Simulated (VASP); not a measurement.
# MgI2 (P-3m1) in VASP: a series of runs

One crystal, MgI2, is run at these levels: r2SCAN+D3(BJ); tasks: single point.

All numbers are computed with VASP 6.6.1; they aren't measurements. Logs are shortened: lines on timing, memory, paths and dates and some standing lists are left out, and cuts for length are marked.

## (1) The crystal as given

It takes space group P-3m1 (No. 164, trigonal). Conventional cell: a = 4.265 Å, b = 4.265 Å, c = 6.801 Å, α = 90.00°, β = 90.00°, γ = 120.00°. Around I (site symmetry 3m) lie 3 Mg at 2.95 Å. Around Mg (site symmetry -3m) lie 6 I at 2.95 Å.

The cell was built by a generator and needn't be a form met in nature.

## (2) Single point, r2SCAN+D3(BJ)

File POSCAR:

```
MgI2
1.0
    4.2650000000      0.0000000000      0.0000000000
   -2.1325000000      3.6935983471      0.0000000000
    0.0000000000      0.0000000000      6.8005522379
I Mg
2 1
Direct
    0.3333333333      0.6666666667      0.0017597174
    0.6666666667      0.3333333333      0.4807984222
    0.0000000000      0.0000000000      0.2412790698
```

File INCAR.step1:

```
ALGO = Normal
EDIFF = 1E-4
ENCUT = 520
GGA = PE
ISMEAR = 0
LASPH = T
LCHARG = F
LREAL = F
LWAVE = T
NBANDS = 15
NELM = 100
PREC = Accurate
SIGMA = 0.01
```

File INCAR.step2:

```
ALGO = Normal
EDIFF = 1E-6
ENCUT = 520
ISIF = 2
ISMEAR = 0
ISTART = 1
IVDW = 12
LASPH = T
LCHARG = T
LELF = T
LMIXTAU = T
LREAL = F
LVHAR = T
LWAVE = F
METAGGA = R2SCAN
NBANDS = 15
NELM = 100
PREC = Accurate
SIGMA = 0.01
VDW_A1 = 0.49484001
VDW_A2 = 5.73083694
VDW_S6 = 1.0
VDW_S8 = 0.78981345
```

File KPOINTS:

```
k-points
0
Gamma
  6 6 4
```

Potentials or basis: VASP PAW PBE potentials, release 64 (I, Mg).

Run with:

```bash
cat potpaw_PBE.64/I/POTCAR potpaw_PBE.64/Mg/POTCAR > POTCAR
cp INCAR.step1 INCAR
mpirun -np 1 vasp_std > vasp.out
cp INCAR.step2 INCAR
mpirun -np 1 vasp_std > vasp.out
```

OUTCAR:

```text
EDIFF = 1E-6
   ENCUT = 520
   ISIF = 2
   ISMEAR = 0
   ISTART = 1
   IVDW = 12
   LASPH = T
   LREAL = F
   METAGGA = R2SCAN
   NELM = 100
   PREC = Accurate
 IVDW          = 12

 ion  position               nearest neighbor table
   1  0.333  0.667  0.002-   3 2.95   3 2.95   3 2.95
   2  0.667  0.333  0.481-   3 2.95   3 2.95   3 2.95
   3  0.000  0.000  0.241-   1 2.95   2 2.95   1 2.95   2 2.95   2 2.95   1 2.95

  LATTYP: Found a hexagonal cell.
 ALAT       =     4.2650000000
 C/A-ratio  =     1.5945022832

  Lattice vectors:

 A1 = (   4.2650000000,   0.0000000000,   0.0000000000)
 A2 = (  -2.1325000000,   3.6935983471,   0.0000000000)
 A3 = (   0.0000000000,   0.0000000000,   6.8005522379)

Analysis of symmetry for initial positions (statically):
=====================================================================
 Subroutine PRICEL returns:
 Original cell was already a primitive cell.

 Routine SETGRP: Setting up the symmetry group for a
 hexagonal supercell.

 Subroutine GETGRP returns: Found 12 space group operations
 (whereof  6 operations were pure point group operations)
 out of a pool of 24 trial point group operations.

The static configuration has the point symmetry C_3v.
 The point group associated with its full space group is D_3d.

Analysis of symmetry for dynamics (positions and initial velocities):
=====================================================================
 Subroutine PRICEL returns:
 Original cell was already a primitive cell.

 Routine SETGRP: Setting up the symmetry group for a
 hexagonal supercell.

 Subroutine GETGRP returns: Found 12 space group operations
 (whereof  6 operations were pure point group operations)
 out of a pool of 24 trial point group operations.

The dynamic configuration has the point symmetry C_3v.
 The point group associated with its full space group is D_3d.

 Subroutine INISYM returns: Found 12 space group operations
 (whereof  6 operations are pure point group operations),
 and found     1 'primitive' translations

----------------------------------------------------------------------------------------

                                     Primitive cell

  volume of cell :     107.1304

  direct lattice vectors                    reciprocal lattice vectors
     4.265000000  0.000000000  0.000000000     0.234466589  0.135369348  0.000000000
    -2.132500000  3.693598347  0.000000000     0.000000000  0.270738696  0.000000000
     0.000000000  0.000000000  6.800552238     0.000000000  0.000000000  0.147046882

[... 96 lines left out ...]
   NUPDOWN=      -1.0000    fix difference up-down
   EMIN   =  10.00;   EMAX   =-10.00  energy-range for DOS
   EFERMI =   0.00;   METHOD = LEGACY
   ISMEAR =     0;   SIGMA  =   0.01  broadening in eV -4-tet -1-fermi 0-gaus
   EFERMI_NEDOS =   21; number of points for ismear=-14 and -15
   IALGO  =     38    algorithm
   IMIX   =      4    mixing-type and parameters
     AMIX     =   0.40;   BMIX     =  1.00
     AMIX_MAG =   1.60;   BMIX_MAG =  1.00
  volume/ion in A,a.u.               =      35.71       240.98
  Fermi-wavevector in a.u.,A,eV,Ry     =   0.868581  1.641381 10.264693  0.754434
  Thomas-Fermi vector in A             =   1.987280
   LORBIT       =      0    0 simple, 1 ext, 2 COOP (PROOUT), +10 PAW based schemes
   METAGGA = R2SCAN    functional components
   LHFCALC =     F    Hartree Fock is set to
   AEXX    =    0.0000 exact exchange contribution
   IVDW    =    12    specifies the selected vdW correction
   LEPSILON=     F    determine dielectric tensor
   LRPA    =     F    only Hartree local field effects (RPA)
 non-spin polarized calculation
 Gauss-broadening in eV      SIGMA  =   0.01
  energy-cutoff  :      520.00
  volume of cell :      107.13
 maximum number of plane-waves:      2928
   NGX = 15   NGY = 15   NGZ = 25

 number of electron      16.0000000 magnetization

 Free energy of the ion-electron system (eV)
  ---------------------------------------------------
  ext. energy  EPLUGINS =         0.00000000
  ---------------------------------------------------
  free energy    TOTEN  =       -56.91462015 eV

  energy without entropy =      -56.91462015  energy(sigma->0) =      -56.91462015

 E-fermi :   1.8351     XC(G=0):  -8.3762

 val. band max:        1.7894302007   @ k =   0.0000   0.0000   0.0000
 cond. band min:       5.6957343413   @ k =   0.5000  -0.0000   0.2500
 fundamental gap:      3.9063041406
 Fermi energy:         1.8350946604

 k-point     1 :       0.0000    0.0000    0.0000
  band No.  band energies     occupation
      1     -10.6616      2.00000
      2      -9.9053      2.00000
      3      -1.6787      2.00000
      4       1.0224      2.00000
      5       1.0224      2.00000
      6       1.4377      2.00000
      7       1.4377      2.00000
      8       1.7894      2.00000
      9       5.8778      0.00000
     10       6.8674      0.00000
     11       8.7052      0.00000
     12       8.7052      0.00000
     13      10.0034      0.00000
     14      10.2891      0.00000
[... 401 lines left out ...]
      2      -9.8269      2.00000
      3      -1.4466      2.00000
      4      -1.0623      2.00000
      5      -1.0623      2.00000
      6      -0.4373      2.00000
      7       1.2025      2.00000
      8       1.2026      2.00000
      9       7.0499      0.00000
     10       8.2172      0.00000
     11       8.2172      0.00000
     12       9.6922      0.00000
     13      10.2504      0.00000
     14      10.6346      0.00000
     15      10.8350      0.00000

------------------------ aborting loop because EDIFF is reached ----------------------------------------

 Edisp (eV)   -0.41329

 E8    (eV) :    -0.1433

  FORCE on cell =-STRESS in cart. coord.  units (eV):
  Direction    XX          YY          ZZ          XY          YZ          ZX
  --------------------------------------------------------------------------------------
  -------------------------------------------------------------------------------------
  Total      -1.04830    -1.04830    -0.07013     0.00000    -0.00000     0.00000
  in kB     -15.67776   -15.67776    -1.04887     0.00000    -0.00000     0.00000
  external pressure =      -10.80 kB  Pullay stress =        0.00 kB

 VOLUME and BASIS-vectors are now :
 -----------------------------------------------------------------------------
  energy-cutoff  :      520.00
  volume of cell :      107.13
      direct lattice vectors                 reciprocal lattice vectors
     4.265000000  0.000000000  0.000000000     0.234466589  0.135369348  0.000000000
    -2.132500000  3.693598347  0.000000000     0.000000000  0.270738696  0.000000000
     0.000000000  0.000000000  6.800552238     0.000000000  0.000000000  0.147046882

 POSITION                                       TOTAL-FORCE (eV/Angst)
 -----------------------------------------------------------------------------------
     -0.00000      2.46240      0.01197        -0.000000     -0.000000      0.016645
      2.13250      1.23120      3.26969         0.000000      0.000000     -0.016645
      0.00000      0.00000      1.64083        -0.000000      0.000000     -0.000000
 -----------------------------------------------------------------------------------
    total drift:                                0.000000     -0.000000     -0.000022

  FREE ENERGIE OF THE ION-ELECTRON SYSTEM (eV)
  ---------------------------------------------------
  free  energy   TOTEN  =       -57.3279071215 eV

  energy  without entropy=      -57.3279071215  energy(sigma->0) =      -57.32790712
```

OSZICAR.step1:

```text
N       E                     dE             d eps       ncg     rms          rms(c)
DAV:   1     0.732515872558E+02    0.73252E+02   -0.56249E+03   720   0.839E+02
DAV:   2    -0.189799279004E+01   -0.75150E+02   -0.69439E+02   985   0.131E+02
DAV:   3    -0.775656643462E+01   -0.58586E+01   -0.58389E+01   951   0.415E+01
DAV:   4    -0.787456536168E+01   -0.11800E+00   -0.11799E+00  1054   0.693E+00
DAV:   5    -0.787521359229E+01   -0.64823E-03   -0.64822E-03   951   0.520E-01    0.377E+00
DAV:   6    -0.772963094704E+01    0.14558E+00   -0.12379E-01   839   0.179E+00    0.258E+00
DAV:   7    -0.770103002003E+01    0.28601E-01   -0.12427E-01   853   0.175E+00    0.795E-01
DAV:   8    -0.769960157278E+01    0.14284E-02   -0.80658E-03   825   0.511E-01    0.247E-01
DAV:   9    -0.769974827319E+01   -0.14670E-03   -0.10128E-03  1000   0.193E-01    0.814E-02
DAV:  10    -0.769973587522E+01    0.12398E-04   -0.28745E-05   605   0.379E-02
   1 F= -.76997359E+01 E0= -.76997359E+01  d E =-.145923E-39
```

It took 71 s on 1 thread of Intel Xeon 6975P-C (Granite Rapids), shared host; peak memory 0.25 GiB.

What came out:

```yaml
Free_energy: -57.3279 eV
Pressure: -1.1 GPa
Largest_force: 0.017 eV/Å
Band_gap_on_the_k_mesh: 3.91 eV, indirect (least direct gap 4.09 eV)
Dispersion_energy_per_atom: -0.138 eV
```

Forces in eV/Å, atoms in the order of the input:
```
I    0.000  0.000  0.017
I    0.000  0.000 -0.017
Mg   0.000  0.000  0.000
```

Caveat: the PAW data sets were made with another functional, which shifts forces and pressure a little; spin-orbit coupling is left out, which moves the levels of the heavy elements.

## (3) Single point, r2SCAN+D3(BJ)

This run uses another cell than the first one, of 36.13 Å³/atom, 1.012 times its volume.

File POSCAR:

```
MgI2
1.0
    4.2650000000      0.0000000000      0.0000000000
   -2.1325000000      3.6935983471      0.0000000000
    0.0000000000      0.0000000000      6.8800000000
I Mg
2 1
Direct
    0.3333333333      0.6666666667      0.0000000000
    0.6666666667      0.3333333333      0.4825581395
    0.0000000000      0.0000000000      0.2412790698
```

File INCAR.step1:

```
SYSTEM = MgI2
PREC = Accurate ; ENCUT = 520
ISMEAR = 0 ; SIGMA = 0.01
LREAL = .False. ; LASPH = .True.
NELM = 80 ; NBANDS = 15
GGA = PE ; ALGO = Normal
EDIFF = 1E-4 ; LWAVE = .True.
LCHARG = .False.
```

File INCAR.step2:

```
SYSTEM = MgI2
PREC = Accurate ; ENCUT = 520
EDIFF = 1E-6 ; ISMEAR = 0
SIGMA = 0.01 ; LREAL = .False.
LASPH = .True. ; NELM = 80
ALGO = Normal ; ISIF = 2
LWAVE = .False. ; LCHARG = .True.
METAGGA = R2SCAN ; LMIXTAU = .True.
IVDW = 12 ; VDW_S6 = 1.0
VDW_S8 = 0.78981345 ; VDW_A1 = 0.49484001
VDW_A2 = 5.73083694 ; LELF = .True.
LVHAR = .True. ; NBANDS = 15
ISTART = 1
```

File KPOINTS:

```
Automatic mesh
0
Gamma
  6 6 4
  0 0 0
```

Potentials or basis: VASP PAW PBE potentials, release 64 (I, Mg).

Run with:

```bash
cat potpaw_PBE.64/I/POTCAR potpaw_PBE.64/Mg/POTCAR > POTCAR
cp INCAR.step1 INCAR
mpirun -np 1 vasp_std > vasp.out
cp INCAR.step2 INCAR
mpirun -np 1 vasp_std > vasp.out
```

It took 69 s on 1 thread of Intel Xeon 6975P-C (Granite Rapids), shared host; peak memory 0.25 GiB.

The run converged. Its results:

| Item | Value |
| --- | --- |
| Free energy | -57.3220 eV |
| Pressure | -1.5 GPa |
| Largest force | 0.163 eV/Å |
| Band gap on the k mesh | 3.95 eV, indirect (least direct gap 4.10 eV) |
| Dispersion energy per atom | -0.136 eV |

Forces on the atoms (eV/Å):
```
I    0.000  0.000  0.163
I    0.000  0.000 -0.163
Mg   0.000  0.000  0.000
```

Stress tensor (GPa, compression positive):
```
-1.87  0.00  0.00
 0.00 -1.87  0.00
 0.00  0.00 -0.88
```

Levels at points of the mesh, in eV from the valence-band top:
```tsv
k point	band 6	band 7	band 8	band 9	band 10	band 11
(0.00, 0.00, 0.00)	-0.26	-0.26	0.00	4.10	5.18	7.02
(0.50, 0.00, 0.00)	-1.50	-0.90	-0.56	4.03	5.84	6.05
(0.00, 0.00, 0.50)	-0.55	-0.36	-0.36	4.98	5.28	6.82
(0.50, 0.00, 0.50)	-1.10	-0.80	-0.80	3.97	5.72	6.33
```

Caveat: the PAW data sets were made with another functional, which shifts forces and pressure a little; spin-orbit coupling is left out, which moves the levels of the heavy elements.
